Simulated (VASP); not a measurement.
Output of a VASP run:

**OUTCAR**
```
 ion  position               nearest neighbor table
   1  0.142  0.858  0.250-   6 3.18   4 3.18   3 3.25   5 3.25   4 3.26   6 3.26   5 3.28   3 3.28
  LATTYP: Found a base centered monoclinic cell.
 ALAT       =     9.3649738968
 B/A-ratio  =     0.5136128706
 C/A-ratio  =     0.9720979228
 COS(beta)  =    -0.4686250534
 Subroutine PRICEL returns:
 Original cell was already a primitive cell.
 Subroutine GETGRP returns: Found  4 space group operations
The static configuration has the point symmetry S_2 .
 The point group associated with its full space group is C_2h.
The dynamic configuration has the point symmetry S_2 .
 Subroutine INISYM returns: Found  4 space group operations
 Subroutine IBZKPT returns following result:
 Found     34 irreducible k-points:

 Following reciprocal coordinates:
            Coordinates               Weight
  0.000000  0.000000  0.000000      1.000000
  0.166667 -0.000000  0.000000      4.000000
  0.333333 -0.000000 -0.000000      4.000000
  0.500000 -0.000000  0.000000      2.000000
  0.166667  0.166667  0.000000      2.000000
  0.333333  0.166667  0.000000      4.000000
  0.500000  0.166667  0.000000      4.000000
 -0.333333  0.166667 -0.000000      4.000000
 -0.166667  0.166667  0.000000      2.000000
  0.333333  0.333333  0.000000      2.000000
  0.500000  0.333333  0.000000      4.000000
 -0.333333  0.333333  0.000000      2.000000
  0.500000  0.500000  0.000000      1.000000
  0.000000  0.000000  0.333333      2.000000
  0.166667 -0.000000  0.333333      4.000000
  0.333333 -0.000000  0.333333      4.000000
  0.500000 -0.000000  0.333333      4.000000
 -0.333333  0.000000  0.333333      4.000000
 -0.166667  0.000000  0.333333      4.000000
  0.166667  0.166667  0.333333      2.000000
  0.333333  0.166667  0.333333      4.000000
  0.500000  0.166667  0.333333      4.000000
 -0.333333  0.166667  0.333333      4.000000
 -0.166667  0.166667  0.333333      4.000000
  0.333333  0.333333  0.333333      2.000000
  0.500000  0.333333  0.333333      4.000000
 -0.333333  0.333333  0.333333      4.000000
 -0.166667  0.333333  0.333333      4.000000
  0.500000  0.500000  0.333333      2.000000
 -0.333333  0.500000  0.333333      4.000000
 -0.166667  0.500000  0.333333      4.000000
 -0.333333 -0.333333  0.333333      2.000000
 -0.166667 -0.333333  0.333333      4.000000
 -0.166667 -0.166667  0.333333      2.000000
   k-points           NKPTS =     34   k-points in BZ     NKDIM =     34   number of bands    NBANDS=     26
   number of dos      NEDOS =    601   number of ions     NIONS =      6
   total plane-waves  NPLWV =  77760
   dimension x,y,z NGX =    36 NGY =   36 NGZ =   60
   dimension x,y,z NGXF=    72 NGYF=   72 NGZF=  120
   ions per type =               2   4
   PREC   = accura    normal or accurate (medium, high low for compatibility)
   ISTART =      0    job   : 0-new  1-cont  2-samecut
   ICHARG =      2    charge: 1-file 2-atom 10-const
   ISPIN  =      1    spin polarized calculation?
   LNONCOLLINEAR =      F non collinear calculations
   LSORBIT =      F    spin-orbit coupling
   INIWAV =      1    electr: 0-lowe 1-rand  2-diag
   ENCUT  =  400.0 eV  29.40 Ry    5.42 a.u.   8.58  8.58 14.85*2*pi/ulx,y,z
   NELM   =    100;   NELMIN=  2; NELMDL= -5     # of ELM steps
   EDIFF  = 0.1E-06   stopping-criterion for ELM
   LREAL  =      F    real-space projection
   NLSPLINE    = F    spline interpolate recip. space projectors
   LMAXMIX     =    4 max onsite mixed and CHGCAR
   VOSKOWN=      0    Vosko Wilk Nusair interpolation
   EDIFFG = 0.1E-05   stopping-criterion for IOM
   NSW    =      0    number of steps for IOM
   NBLOCK =      1;   KBLOCK =      1    inner block; outer block
   IBRION =     -1    ionic relax: 0-MD 1-quasi-New 2-CG
   NFREE  =      0    steps in history (QN), initial steepest desc. (CG)
   ISIF   =      2    stress and relaxation
   ISYM   =      2    0-nonsym 1-usesym 2-fastsym
...
```

OSZICAR:
```
       N       E                     dE             d eps       ncg     rms          rms(c)
DAV:   1     0.211757670748E+03    0.21176E+03   -0.17293E+04  1768   0.122E+03
DAV:   2    -0.829705712553E+02   -0.29473E+03   -0.29105E+03  2710   0.254E+02
DAV:   3    -0.104843926333E+03   -0.21873E+02   -0.21819E+02  2288   0.741E+01
DAV:   4    -0.105411465021E+03   -0.56754E+00   -0.56702E+00  2864   0.115E+01
DAV:   5    -0.105417315257E+03   -0.58502E-02   -0.58485E-02  2316   0.118E+00    0.139E+01
DAV:   6    -0.100259592577E+03    0.51577E+01   -0.28545E+00  2234   0.853E+00    0.104E+01
DAV:   7    -0.895838386572E+02    0.10676E+02   -0.38527E+00  2100   0.115E+01    0.220E+00
DAV:   8    -0.941677566421E+02   -0.45839E+01   -0.20700E+00  1966   0.100E+01    0.739E-01
DAV:   9    -0.946442086386E+02   -0.47645E+00   -0.22262E-01  2512   0.284E+00    0.855E-01
DAV:  10    -0.946909871247E+02   -0.46778E-01   -0.13847E-01  1838   0.326E+00    0.512E-01
DAV:  11    -0.947473309943E+02   -0.56344E-01   -0.53494E-02  2010   0.179E+00    0.302E-01
DAV:  12    -0.946901780729E+02    0.57153E-01   -0.26977E-02  1842   0.124E+00    0.106E-01
DAV:  13    -0.947573155099E+02   -0.67137E-01   -0.14586E-02  1846   0.993E-01    0.968E-02
DAV:  14    -0.947639060904E+02   -0.65906E-02   -0.13667E-03  2302   0.319E-01    0.720E-02
DAV:  15    -0.947685164499E+02   -0.46104E-02   -0.16908E-03  1936   0.345E-01    0.202E-02
DAV:  16    -0.947690400966E+02   -0.52365E-03   -0.21718E-04  2194   0.119E-01    0.280E-02
DAV:  17    -0.947692224760E+02   -0.18238E-03   -0.12276E-04  1934   0.839E-02    0.940E-03
DAV:  18    -0.947692425941E+02   -0.20118E-04   -0.17340E-05  2080   0.336E-02    0.284E-03
DAV:  19    -0.947692550435E+02   -0.12449E-04   -0.17157E-05  1874   0.339E-02    0.373E-03
DAV:  20    -0.947692572322E+02   -0.21888E-05   -0.30479E-06  2054   0.138E-02    0.212E-03
DAV:  21    -0.947692581930E+02   -0.96079E-06   -0.70404E-07  2260   0.631E-03    0.353E-04
DAV:  22    -0.947692581159E+02    0.77153E-07   -0.11025E-07  1338   0.277E-03
   1 F= -.94769258E+02 E0= -.94769258E+02  d E =0.000000E+00
       N       E                     dE             ncg
       N       E                     dE             ncg
```

File OUTCAR:
```
------------------------ aborting loop because EDIFF is reached ----------------------------------------
  FORCE on cell =-STRESS in cart. coord.  units (eV):
  Direction    XX          YY          ZZ          XY          YZ          ZX
  --------------------------------------------------------------------------------------
  Total       -0.0354355     -0.0313339     -0.1031016      0.0000000      0.0000000      0.0125322
  in kB       -0.3134422     -0.2771618     -0.9119782      0.0000000      0.0000000      0.1108530
  external PRESSURE =      -0.5008607 kB  Pullay stress =       0.0000000 kB
  volume of cell :      181.13
      direct lattice vectors                 reciprocal lattice vectors
     4.682486948 -2.404985563 -0.000008348     0.106780965 -0.207901456  0.056644985
     4.682486948  2.404985563 -0.000008348     0.106780965  0.207901456  0.056644985
    -4.266194286  0.000000000  8.042165394     0.000000222  0.000000000  0.124344738
 POSITION                                       TOTAL-FORCE (eV/Angst)
 -----------------------------------------------------------------------------------
      3.61594      1.72045      2.01053         0.000000     -0.008670     -0.000000
      1.48284     -1.72045      6.03162         0.000000      0.008670     -0.000000
     -1.00984     -0.70406      7.87852        -0.011166     -0.008088      0.002479
      6.10862      0.70406      0.16363         0.011166      0.008088     -0.002479
      3.97552     -0.70406      4.18472         0.011166     -0.008088     -0.002479
      1.12326      0.70406      3.85743        -0.011166      0.008088      0.002479
 -----------------------------------------------------------------------------------
    total drift:                                0.000000      0.000000     -0.000000
  FREE ENERGIE OF THE ION-ELECTRON SYSTEM (eV)
  ---------------------------------------------------
  free  energy   TOTEN  =       -94.7692581159 eV

  energy  without entropy=      -94.7692581159  energy(sigma->0) =      -94.76925812

 total charge

# of ion       s       p       d       tot
------------------------------------------
    1        2.011   5.629   0.248   7.887
    2        2.011   5.629   0.248   7.887
    3        1.330   2.376   0.000   3.706
    4        1.330   2.376   0.000   3.706
    5        1.330   2.376   0.000   3.706
    6        1.330   2.376   0.000   3.706
--------------------------------------------------
tot          9.341  20.761   0.496  30.598
```
(Selected blocks of OUTCAR.)

**POSCAR**
```
BaS2
1
    4.6824869484    -2.4049855630    -0.0000083480
    4.6824869484     2.4049855630    -0.0000083480
   -4.2661942859     0.0000000000     8.0421653938
Ba S
2 4
Direct
  0.1423159315   0.8576840685   0.2500000000
  0.8576840685   0.1423159315   0.7500000000
  0.4848208159   0.1920721917   0.9796516812
  0.5151791841   0.8079278083   0.0203483188
  0.8079278083   0.5151791841   0.5203483188
  0.1920721917   0.4848208159   0.4796516812
```

### Question
Reconstruct the remaining input files.

### Answer
One answer among several that fit: the input of the run itself, r2SCAN meta-GGA, plane waves, VASP's PBE PAW potentials (set 64).

KPOINTS_OPT:
```
k-points along high-symmetry lines
6
Line-mode
Reciprocal
  0.000000   0.000000   0.000000 ! GAMMA
 -0.334332   0.334332   0.000000 ! C

 -0.665668  -0.334332   0.000000 ! C_2
 -0.500000  -0.500000   0.000000 ! Y_2

 -0.500000  -0.500000   0.000000 ! Y_2
  0.000000   0.000000   0.000000 ! GAMMA

  0.000000   0.000000   0.000000 ! GAMMA
 -0.500000  -0.500000   0.500000 ! M_2

 -0.500000  -0.500000   0.500000 ! M_2
 -0.706373  -0.293627   0.500000 ! D

 -0.293627   0.293627   0.500000 ! D_2
  0.000000   0.000000   0.500000 ! A

  0.000000   0.000000   0.500000 ! A
  0.000000   0.000000   0.000000 ! GAMMA

 -0.500000   0.000000   0.500000 ! L_2
  0.000000   0.000000   0.000000 ! GAMMA

  0.000000   0.000000   0.000000 ! GAMMA
 -0.500000   0.000000   0.000000 ! V_2
```

### INCAR
```
SYSTEM = BaS2
PREC = Accurate
ENCUT = 400
EDIFF = 1E-7
NELM = 100
ALGO = Normal
LREAL = .FALSE.
LASPH = .TRUE.
ISMEAR = -5
METAGGA = R2SCAN
LMIXTAU = .TRUE.
LMAXMIX = 4
LWAVE = .FALSE.
LCHARG = .FALSE.
LORBIT = 11
NEDOS = 601
ISIF = 2
LEFG = .TRUE.
```

### KPOINTS
```
Automatic mesh
0
Gamma
6 6 3
0 0 0
```

POTCAR, in this order: Ba_sv S (PBE.64 set). Program: vasp_std.

The structure comes from a computed database's BaS2 entry (C2/c); how it stands against other phases isn't given here. It was relaxed first.
